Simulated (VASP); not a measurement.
Level of theory: PBE GGA + U (Dudarev), VASP's PBE PAW potentials (set 64) (plane waves; VASP).

Input for VASP

File POSCAR:
```
VN
4.124930
  0.0000000000   0.5000000000   0.5000000000
  0.5000000000   0.0000000000   0.5000000000
  0.5000000000   0.5000000000   0.0000000000
V N
1 1
Cartesian
  0.0000000000   0.0000000000   0.0000000000
  0.5000000000   0.5000000000   0.5000000000
```

### INCAR
```
# general
SYSTEM  =VN
PREC    =Accurate
ENCUT   =400
LREAL   =.FALSE.
LASPH   =.TRUE.

# electronic loop
EDIFF   =1E-6
NELM    =100
ALGO    =Normal
LMAXMIX =4

# smearing
ISMEAR  =1
SIGMA   =0.05

# functional
GGA     =PE

# DFT+U
LDAU    =.TRUE.
LDAUTYPE=2
LDAUL   =2 -1
LDAUU   =3.0 0
LDAUJ   =0 0

# ions
ISIF    =2

# output
LWAVE   =.FALSE.
LCHARG  =.FALSE.
```

### KPOINTS
```
Automatic mesh
0
Gamma
9 9 9
0 0 0
```

POTCAR, in this order: V_sv N (PBE.64 set). Program: vasp_std.

What will the output report for the number of irreducible k-points (NKPTS), largest plane-wave count, number of space-group operations, FFT grid (NGX, NGY, NGZ)?

The number of irreducible k-points (NKPTS) comes out as 35. The largest plane-wave count is 331 and the number of space-group operations is 48. The FFT grid (NGX, NGY, NGZ) is 20 × 20 × 20.

The structure comes from a computed database's VN entry; how it stands against other phases isn't given here. The cell was not relaxed at this level. The run is one of a series of settings (LDAU = .TRUE., LDAUJ = 0 0, LDAUL = 2 -1, LDAUTYPE = 2, LDAUU = 3.0 0 against the base run), some of them coarse on purpose. The run is not spin-polarised, so no magnetic state was tried. VASP warned that the highest band is occupied, so more bands are needed.
